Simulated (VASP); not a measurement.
VASP runs on Cs2CaBr4 (space group I4/mmm) share one base input (LDA (Ceperley-Alder, Perdew-Zunger), plane waves, VASP's LDA PAW potentials (set 64)) and change the settings named in each case.

**POSCAR**
```
Cs2CaBr4
1
   -2.8394600000     2.8394600000     9.0607500000
    2.8394600000    -2.8394600000     9.0607500000
    2.8394600000     2.8394600000    -9.0607500000
Cs Ca Br
2 1 4
Direct
  0.3578400000   0.3578400000   0.0000000000
  0.6421600000   0.6421600000   0.0000000000
  0.0000000000   0.0000000000   0.0000000000
  0.1596800000   0.1596800000   0.0000000000
  0.8403200000   0.8403200000   0.0000000000
  0.5000000000   0.0000000000   0.5000000000
  0.0000000000   0.5000000000   0.5000000000
```

INCAR:
```
SYSTEM = Cs2CaBr4
PREC = Accurate; ENCUT = 300; LREAL = .FALSE.
LASPH = .TRUE.
EDIFF = 1E-6; NELM = 100; ALGO = Normal
LMAXMIX = 4
ISMEAR = 0; SIGMA = 0.01
ISIF = 2
LWAVE = .FALSE.; LCHARG = .FALSE.
```

**KPOINTS**
```
K-points
0
G
3 3 3
```

POTCAR, in this order: Cs_sv Ca_sv Br (LDA.64 set). Program: vasp_std.

| change | E(σ→0) (eV/atom) | pressure (GPa) | largest force (eV/Å) | gap on the mesh (eV) |
|---|---|---|---|---|
| base run | -3.7494 | -1.84 | 0.170 | 4.07 |
| GGA = PS, POTCAR Cs_sv Ca_sv Br (PBE.64 set) | ? | ? | ? | ? |
| GGA_COMPAT = .FALSE., LNONCOLLINEAR = .TRUE., LSORBIT = .TRUE., MAGMOM = 0.0 0.0 0.0 0.0 0.0 0.0 0.0 0.0 0.0 0.0 0.0 0.0 0.0 0.0 0.0 0.0 0.0 0.0 0.0 0.0 0.0, program vasp_ncl | -3.8076 | -1.84 | 0.168 | 3.97 |
| KPOINTS 7×7×7 Γ-centred mesh | -3.7499 | -1.85 | 0.170 | 4.02 |

Q: Fill in the missing entries.

A: 
- GGA = PS, POTCAR Cs_sv Ca_sv Br (PBE.64 set), E(σ→0) (eV/atom): -3.5609
- GGA = PS, POTCAR Cs_sv Ca_sv Br (PBE.64 set), pressure (GPa): -0.70
- GGA = PS, POTCAR Cs_sv Ca_sv Br (PBE.64 set), largest force (eV/Å): 0.091
- GGA = PS, POTCAR Cs_sv Ca_sv Br (PBE.64 set), gap on the mesh (eV): 4.31

Energies of different potentials or functionals have different zeros. At this cut-off the stress carries a Pulay error, which pulls relaxed volumes low.

The structure comes from a computed database's Cs2CaBr4 entry (I4/mmm); how it stands against other phases isn't given here. The cell was not relaxed at this level, forces remain on its atoms, and it may have been scaled.
